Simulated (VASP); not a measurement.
These are PBE GGA, VASP's PBE PAW potentials (set 64) (plane waves; VASP) values and carry that method's errors.

VASP input:

### POSCAR
```
KCl
1.0
  0.0000000000   2.9944681248   2.9944681248
  2.9944681248   0.0000000000   2.9944681248
  2.9944681248   2.9944681248   0.0000000000
K Cl
1 1
Cart
  2.9944681248   2.9944681248   0.0000000000
  2.9944681248   2.9944681248   2.9944681248
```

### KPOINTS
```
kpoints
0
gamma
 8 8 8
0 0 0
```

### INCAR
```
! general
SYSTEM  = KCl
PREC    = Accurate
ENCUT   = 500
LREAL   = .False.   ! projection in real space or not
LASPH   = .True.

! electronic loop
EDIFF   = 1E-6   ! SCF stop (eV)
NELM    = 100   ! most electronic steps
ALGO    = Normal

! smearing
ISMEAR  = 0   ! Gaussian
SIGMA   = 0.05

! functional
GGA     = PE   ! PBE

! ions
IBRION  = 2   ! conjugate gradients
NSW     = 40
ISIF    = 3
EDIFFG  = -0.02
PSTRESS = 50

! output
LWAVE   = .False.
LCHARG  = .False.
```

POTCAR, in this order: K_sv Cl (PBE.64 set). Program: vasp_std.

Output of the run:

File OSZICAR:
```
       N       E                     dE             d eps       ncg     rms          rms(c)
DAV:   1     0.103624442196E+03    0.10362E+03   -0.73327E+03   696   0.118E+03
DAV:   2    -0.932982735270E+00   -0.10456E+03   -0.96775E+02   880   0.277E+02
DAV:   3    -0.671849647468E+01   -0.57855E+01   -0.57572E+01   904   0.615E+01
DAV:   4    -0.692191982838E+01   -0.20342E+00   -0.20322E+00  1156   0.105E+01
DAV:   5    -0.692367678163E+01   -0.17570E-02   -0.17569E-02   924   0.971E-01    0.432E+00
DAV:   6    -0.666102010295E+01    0.26266E+00   -0.50173E-01   848   0.423E+00    0.347E+00
DAV:   7    -0.664891590507E+01    0.12104E-01   -0.13986E-01   900   0.239E+00    0.190E+00
DAV:   8    -0.665986331079E+01   -0.10947E-01   -0.19716E-02   936   0.127E+00    0.222E-01
DAV:   9    -0.666020697134E+01   -0.34366E-03   -0.70568E-04   924   0.185E-01    0.106E-01
DAV:  10    -0.666081769300E+01   -0.61072E-03   -0.71458E-04   768   0.203E-01    0.248E-02
DAV:  11    -0.666082139969E+01   -0.37067E-05   -0.13705E-05  1028   0.297E-02    0.604E-03
DAV:  12    -0.666082447674E+01   -0.30771E-05   -0.40595E-06   836   0.170E-02    0.114E-03
DAV:  13    -0.666082460714E+01   -0.13039E-06   -0.29979E-07   664   0.477E-03
   1 F= -.49849231E+01 E0= -.49849231E+01  d E =-.498492E+01
```

**OUTCAR**
```
------------------------ aborting loop because EDIFF is reached ----------------------------------------
  FORCE on cell =-STRESS in cart. coord.  units (eV):
  Direction    XX          YY          ZZ          XY          YZ          ZX
  --------------------------------------------------------------------------------------
  Total        1.6713493      1.6713493      1.6713493      0.0000000      0.0000000      0.0000000
  in kB       49.8641851     49.8641851     49.8641851      0.0000000      0.0000000      0.0000000
  external PRESSURE =      -0.1358149 kB  Pullay stress =      50.0000000 kB
  volume of cell :       53.70
      direct lattice vectors                 reciprocal lattice vectors
     0.000000000  2.994468125  2.994468125    -0.166974561  0.166974561  0.166974561
     2.994468125  0.000000000  2.994468125     0.166974561 -0.166974561  0.166974561
     2.994468125  2.994468125  0.000000000     0.166974561  0.166974561 -0.166974561
  FREE ENERGIE OF THE ION-ELECTRON SYSTEM (eV)
  ---------------------------------------------------
  free  energy   TOTEN  =        -6.6608246071 eV

  energy  without entropy=       -6.6608246071  energy(sigma->0) =       -6.66082461
  enthalpy is  TOTEN    =        -4.9849230629 eV   P V=        1.6759015443

 reached required accuracy - stopping structural energy minimisation
```
(Selected blocks of OUTCAR.)

The compound is KCl in the rock salt structure. It was relaxed first under an external pressure of 5 GPa. Real KCl takes the CsCl structure at this pressure, so the rock salt phase here is a compressed, metastable one.
